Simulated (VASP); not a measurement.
# Te2Pd in VASP: notebook

The runs below take Te2Pd through single point, with PBE+D3(BJ).

Everything below comes from runs of VASP 6.6.1. Logs are shortened: lines on timing, memory, paths and dates and some standing lists are left out, and cuts for length are marked.

## Step 1: The structure

The cell holds a slab with vacuum, 3 atoms: a = 3.968 Å, b = 3.968 Å, c = 32.000 Å, α = 90.00°, β = 90.00°, γ = 120.00°.

The cell was built by a generator and needn't be a form met in nature.

## Step 2: Single point, PBE+D3(BJ)

The input, INCAR:

```
SYSTEM = Te2Pd
PREC     = Accurate       ! precision mode
ENCUT    = 520            ! plane-wave cutoff, eV
EDIFF    = 1E-6           ! SCF threshold, eV
ISMEAR   = 0              ! smearing method
SIGMA    = 0.01           ! smearing width, eV
LREAL    = .False.        ! projectors in reciprocal space
LASPH    = .True.         ! aspherical terms in the spheres
NELM     = 100            ! most SCF steps
ALGO     = Fast           ! electronic algorithm
ISIF     = 2              ! what is computed and relaxed
LWAVE    = .False.        ! write WAVECAR
LCHARG   = .True.         ! write CHGCAR
LDIPOL   = .True.       
IDIPOL   = 3            
DIPOL    = 0.5 0.5 0.500
GGA      = PE             ! functional
IVDW     = 12             ! dispersion correction
LELF     = .True.         ! ELF
LVHAR    = .True.       
LVACPOTAV= .True.       
NBANDS   = 18             ! bands
```

The input, KPOINTS:

```
Automatic mesh
0
Gamma
  12 12 1
  0 0 0
```

The input, POSCAR:

```
Te2Pd
1.0
    3.9680000000      0.0000000000      0.0000000000
   -1.9840000000      3.4363888022      0.0000000000
    0.0000000000      0.0000000000     32.0000000000
Pd Te
1 2
Direct
    0.0000000000      0.0000000000      0.5000000000
    0.3333333333      0.6666666667      0.5446093750
    0.6666666667      0.3333333333      0.4553906250
```

Potentials or basis: VASP PAW PBE potentials, release 64 (Pd, Te).

The run is started by

```bash
$ cat potpaw_PBE.64/Pd/POTCAR potpaw_PBE.64/Te/POTCAR > POTCAR
$ mpirun -np 1 vasp_std > vasp.out
```

OUTCAR:

```text
SYSTEM = Te2Pd
   PREC = Accurate
   ENCUT = 520
   EDIFF = 1E-6
   ISMEAR = 0
   LREAL = .False.
   LASPH = .True.
   NELM = 100
   ISIF = 2
   GGA = PE
   IVDW = 12
 IVDW          = 12

 ion  position               nearest neighbor table
   1  0.000  0.000  0.500-   2 2.70   3 2.70   2 2.70   3 2.70   3 2.70   2 2.70
   2  0.333  0.667  0.545-   1 2.70   1 2.70   1 2.70   3 3.66   3 3.66   3 3.66
   3  0.667  0.333  0.455-   1 2.70   1 2.70   1 2.70   2 3.66   2 3.66   2 3.66

  LATTYP: Found a hexagonal cell.
 ALAT       =     3.9680000000
 C/A-ratio  =     8.0645161290

  Lattice vectors:

 A1 = (   3.9680000000,   0.0000000000,   0.0000000000)
 A2 = (  -1.9840000000,   3.4363888022,   0.0000000000)
 A3 = (   0.0000000000,   0.0000000000,  32.0000000000)

Analysis of symmetry for initial positions (statically):
=====================================================================
 Subroutine PRICEL returns:
 Original cell was already a primitive cell.

 Routine SETGRP: Setting up the symmetry group for a
 hexagonal supercell.

 Subroutine GETGRP returns: Found 12 space group operations
 (whereof 12 operations were pure point group operations)
 out of a pool of 24 trial point group operations.

The static configuration has the point symmetry D_3d.

Analysis of symmetry for dynamics (positions and initial velocities):
=====================================================================
 Subroutine PRICEL returns:
 Original cell was already a primitive cell.

 Routine SETGRP: Setting up the symmetry group for a
 hexagonal supercell.

 Subroutine GETGRP returns: Found 12 space group operations
 (whereof 12 operations were pure point group operations)
 out of a pool of 24 trial point group operations.

The dynamic configuration has the point symmetry D_3d.

 Subroutine INISYM returns: Found 12 space group operations
 (whereof 12 operations are pure point group operations),
 and found     1 'primitive' translations

----------------------------------------------------------------------------------------

                                     Primitive cell

  volume of cell :     436.3389

  direct lattice vectors                    reciprocal lattice vectors
     3.968000000  0.000000000  0.000000000     0.252016129  0.145501580  0.000000000
    -1.984000000  3.436388802  0.000000000     0.000000000  0.291003160  0.000000000
[... 87 lines left out ...]
   ISIF   =      2    stress and relaxation
   ISYM   =      2    0-nonsym 1-usesym 2-fastsym
   POTIM  = 0.5000    time-step for ionic-motion
   TEBEG  =    0.0;   TEEND  =   0.0 temperature during run
   PSTRESS=    0.0 pullay stress
   NELECT =      22.0000    total number of electrons
   NUPDOWN=      -1.0000    fix difference up-down
   EMIN   =  10.00;   EMAX   =-10.00  energy-range for DOS
   EFERMI =   0.00;   METHOD = LEGACY
   ISMEAR =     0;   SIGMA  =   0.01  broadening in eV -4-tet -1-fermi 0-gaus
   EFERMI_NEDOS =   21; number of points for ismear=-14 and -15
   IALGO  =     68    algorithm
   IMIX   =      4    mixing-type and parameters
     AMIX     =   0.40;   BMIX     =  1.00
     AMIX_MAG =   1.60;   BMIX_MAG =  1.00
  volume/ion in A,a.u.               =     145.45       981.52
  Fermi-wavevector in a.u.,A,eV,Ry     =   0.604794  1.142896  4.976688  0.365776
  Thomas-Fermi vector in A             =   1.658280
   LORBIT       =      0    0 simple, 1 ext, 2 COOP (PROOUT), +10 PAW based schemes
   GGA     = PE    functional components
   LHFCALC =     F    Hartree Fock is set to
   AEXX    =    0.0000 exact exchange contribution
   IVDW    =    12    specifies the selected vdW correction
   LEPSILON=     F    determine dielectric tensor
   LRPA    =     F    only Hartree local field effects (RPA)
 non-spin polarized calculation
 RMM-DIIS sequential band-by-band and
 Gauss-broadening in eV      SIGMA  =   0.01
  energy-cutoff  :      520.00
  volume of cell :      436.34
 maximum number of plane-waves:     11873
 NGX is ok and might be reduce to    30
   NGX = 15   NGY = 15   NGZ =119

 number of electron      21.9999995 magnetization

 dipolmoment           0.000000      0.000000     -0.000000 electrons x Angstroem

 Free energy of the ion-electron system (eV)
  ---------------------------------------------------
  ext. energy  EPLUGINS =         0.00000000
  ---------------------------------------------------
  free energy    TOTEN  =       -12.22194354 eV

  energy without entropy =      -12.22194354  energy(sigma->0) =      -12.22194354

 E-fermi :  -2.2977     XC(G=0):  -2.2352

 val. band max:       -2.3374512318   @ k =   0.0000   0.0000   0.0000
 cond. band min:      -2.2568263420   @ k =   0.2500   0.2500   0.0000
 fundamental gap:      0.0806248898
 Fermi energy:        -2.2976688419

 k-point     1 :       0.0000    0.0000    0.0000
  band No.  band energies     occupation
      1     -15.0331      2.00000
      2     -13.4603      2.00000
      3      -7.4378      2.00000
      4      -7.2973      2.00000
      5      -7.2973      2.00000
      6      -5.9324      2.00000
[... 376 lines left out ...]
      5      -7.2050      2.00000
      6      -6.2349      2.00000
[... 10 lines left out ...]
     17       4.6121      0.00000
     18       5.3962      0.00000

------------------------ aborting loop because EDIFF is reached ----------------------------------------

 vacuum level on the upper side and lower side of the slab       (xc-potential included)        -0.140        -0.140

 Edisp (eV)   -0.98824

 E8    (eV) :    -0.4776

  FORCE on cell =-STRESS in cart. coord.  units (eV):
  Direction    XX          YY          ZZ          XY          YZ          ZX
  --------------------------------------------------------------------------------------
  -------------------------------------------------------------------------------------
  Total      -0.52409    -0.52409    -0.64251     0.00000     0.00000    -0.00000
  in kB      -1.92438    -1.92438    -2.35920     0.00000     0.00000    -0.00000
  external pressure =       -2.07 kB  Pullay stress =        0.00 kB

 VOLUME and BASIS-vectors are now :
 -----------------------------------------------------------------------------
  energy-cutoff  :      520.00
  volume of cell :      436.34
      direct lattice vectors                 reciprocal lattice vectors
     3.968000000  0.000000000  0.000000000     0.252016129  0.145501580  0.000000000
    -1.984000000  3.436388802  0.000000000     0.000000000  0.291003160  0.000000000
     0.000000000  0.000000000 32.000000000     0.000000000  0.000000000  0.031250000

 POSITION                                       TOTAL-FORCE (eV/Angst)
 -----------------------------------------------------------------------------------
      0.00000      0.00000     16.00000        -0.000000      0.000000      0.000000
     -0.00000      2.29093     17.42750         0.000000      0.000000     -0.221059
      1.98400      1.14546     14.57250        -0.000000     -0.000000      0.221059
 -----------------------------------------------------------------------------------
    total drift:                                0.000000      0.000000      0.000000

  FREE ENERGIE OF THE ION-ELECTRON SYSTEM (eV)
  ---------------------------------------------------
  free  energy   TOTEN  =       -13.2101788706 eV

  energy  without entropy=      -13.2101788706  energy(sigma->0) =      -13.21017887

 vacuum level on the upper side and lower side of the slab         2.131         2.131
```

OSZICAR:

```text
N       E                     dE             d eps       ncg     rms          rms(c)
DAV:   1     0.157482983210E+03    0.15748E+03   -0.63121E+03   684   0.825E+02
DAV:   2     0.338934902451E+01   -0.15409E+03   -0.14321E+03  1062   0.144E+02
DAV:   3    -0.122066078639E+02   -0.15596E+02   -0.15366E+02   786   0.568E+01
[... 14 lines left out ...]
RMM:  18    -0.122219275685E+02   -0.17281E-04   -0.63085E-07   642   0.429E-03    0.900E-04
RMM:  19    -0.122219396021E+02   -0.12034E-04   -0.73737E-07   631   0.258E-03    0.158E-03
RMM:  20    -0.122219414512E+02   -0.18491E-05   -0.88337E-08   497   0.156E-03    0.769E-04
RMM:  21    -0.122219434209E+02   -0.19697E-05   -0.10056E-07   568   0.187E-03    0.437E-04
RMM:  22    -0.122219435416E+02   -0.12070E-06   -0.48011E-09   373   0.892E-04
   1 F= -.13210179E+02 E0= -.13210179E+02  d E =-.238777E-10
```

stdout:

```text
POSCAR found type information on POSCAR PdTe
 POSCAR found :  2 types and       3 ions
 scaLAPACK will be used
 LDA part: xc-table for (Slater+PW92), standard interpolation
 POSCAR, INCAR and KPOINTS ok, starting setup
 FFT: planning ... GRIDC
 FFT: planning ... GRID_SOFT
 FFT: planning ... GRID
 WAVECAR not read
 entering main loop
```

Wall time 2.3 min (1 thread of Intel Xeon 6975P-C (Granite Rapids), shared host); peak memory 0.59 GiB.

What came out:

```yaml
Free_energy: -13.2102 eV
Largest_force: 0.221 eV/Å
Band_gap_on_the_k_mesh: 0.08 eV, indirect (least direct gap 0.76 eV)
Dispersion_energy_per_atom: -0.329 eV
Ionisation_potential_of_the_upper_face: 4.47 eV
```

Forces in eV/Å, atoms in the order of the input:
```
Pd   0.000  0.000  0.000
Te   0.000  0.000 -0.221
Te   0.000  0.000  0.221
```

Caveat: spin-orbit coupling is left out, which moves the levels of the heavy elements.

## Step 3: Single point, PBE+D3(BJ)

The input, INCAR:

```
SYSTEM = Te2Pd
PREC     = Accurate       ! precision mode
ENCUT    = 520            ! plane-wave cutoff, eV
EDIFF    = 1E-6           ! SCF threshold, eV
ISMEAR   = 0              ! smearing method
SIGMA    = 0.01           ! smearing width, eV
LREAL    = .FALSE.        ! projectors in reciprocal space
LASPH    = .TRUE.         ! aspherical terms in the spheres
NELM     = 100            ! most SCF steps
ALGO     = Fast           ! electronic algorithm
ISIF     = 2              ! what is computed and relaxed
LWAVE    = .FALSE.        ! write WAVECAR
LCHARG   = .TRUE.         ! write CHGCAR
LDIPOL   = .TRUE.       
IDIPOL   = 3            
DIPOL    = 0.5 0.5 0.500
GGA      = PE             ! functional
IVDW     = 12             ! dispersion correction
LELF     = .TRUE.         ! ELF
LVHAR    = .TRUE.       
LVACPOTAV= .TRUE.       
NBANDS   = 18             ! bands
```

The input, KPOINTS:

```
Automatic mesh
0
G
  12 12 1
  0 0 0
```

The input, POSCAR:

```
Te2Pd
1.0
    3.9680000000      0.0000000000      0.0000000000
   -1.9840000000      3.4363888022      0.0000000000
    0.0000000000      0.0000000000     32.0000000000
Pd Te
1 2
Direct
    0.0000000000      0.0000000000      0.5000000000
    0.3333333333      0.6666666667      0.5415781250
    0.6666666667      0.3333333333      0.4584218750
```

Potentials or basis: VASP PAW PBE potentials, release 64 (Pd, Te).

The run is started by

```bash
$ cat potpaw_PBE.64/Pd/POTCAR potpaw_PBE.64/Te/POTCAR > POTCAR
$ mpirun -np 1 vasp_std > vasp.out
```

Wall time 2.4 min (1 thread of Intel Xeon 6975P-C (Granite Rapids), shared host); peak memory 0.6 GiB.

It converged, with:

- Free energy: -13.1683 eV
- Largest force: 0.686 eV/Å
- Band gap on the k mesh: 0.36 eV, indirect (least direct gap 0.75 eV)
- Dispersion energy per atom: -0.335 eV
- Ionisation potential of the upper face: 4.59 eV

Forces on the atoms (eV/Å):
```
Pd   0.000  0.000  0.000
Te   0.000  0.000  0.686
Te   0.000  0.000 -0.686
```

Levels at points of the mesh, in eV from the valence-band top:
```tsv
k point	band 9	band 10	band 11	band 12	band 13	band 14
(0.00, 0.00, 0.00)	-0.69	0.00	0.00	1.80	1.80	3.88
(0.50, 0.00, 0.00)	-2.78	-2.27	-1.69	1.15	1.65	3.64
```

Caveat: spin-orbit coupling is left out, which moves the levels of the heavy elements. A hybrid or GW would open this gap; PBE tends to underestimate it.
